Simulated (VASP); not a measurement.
Wanted: the native input for a VASP 6.6.1 run.

* Task: single point
* Functional: PBE
* Dispersion: D3(BJ)
* Potentials or basis: VASP PAW PBE potentials, release 64 (Si, Te)
* Cutoff: 520 eV
* k mesh: 6 × 6 × 1
* Occupations: gaussian, width 0.1 eV
* Spin: no spin polarisation
* Dipole correction: yes
* Further INCAR settings: ALGO = Normal; EDIFF = 1e-07; NBANDS = 15

The structure of SiTe2 lies in POSCAR:

```
SiTe2
1.0
    3.7447295110      0.0000000000      0.0000000000
   -1.8723647555      3.2430308869      0.0000000000
    0.0000000000      0.0000000000     32.0000000000
Si Te
1 2
Direct
    0.0000000000      0.0000000000      0.5000000000
    0.3333333333      0.6666666667      0.5508899276
    0.6666666667      0.3333333333      0.4491100724
```

The cell was built by a generator and needn't be a form met in nature.

These files were run (other wordings do the same):

INCAR

```
SYSTEM = SiTe2
PREC = Accurate ; ENCUT = 520
EDIFF = 1E-7 ; ISMEAR = 0
SIGMA = 0.1 ; LREAL = .False.
LASPH = .True. ; NELM = 100
ALGO = Normal ; ISIF = 2
LWAVE = .False. ; LCHARG = .False.
LDIPOL = .True. ; IDIPOL = 3
DIPOL = 0.5 0.5 0.500 ; GGA = PE
IVDW = 12 ; NBANDS = 15
```

KPOINTS

```
Automatic mesh
0
Gamma
  6 6 1
  0 0 0
```

Potentials or basis: VASP PAW PBE potentials, release 64 (Si, Te).

Launch:

```console
$ cat potpaw_PBE.64/Si/POTCAR potpaw_PBE.64/Te/POTCAR > POTCAR
$ mpirun -np 1 vasp_std > vasp.out
```

It gave:

```
Largest force              : 0.024 eV/Å
Band gap on the k mesh     : none (metal or under the smearing width)
Dispersion energy per atom : -0.316 eV
```

It took 89 s on 1 thread of Intel(R) Xeon(R) Platinum 8559C (Emerald Rapids), on a shared host, peak memory 0.46 GiB.
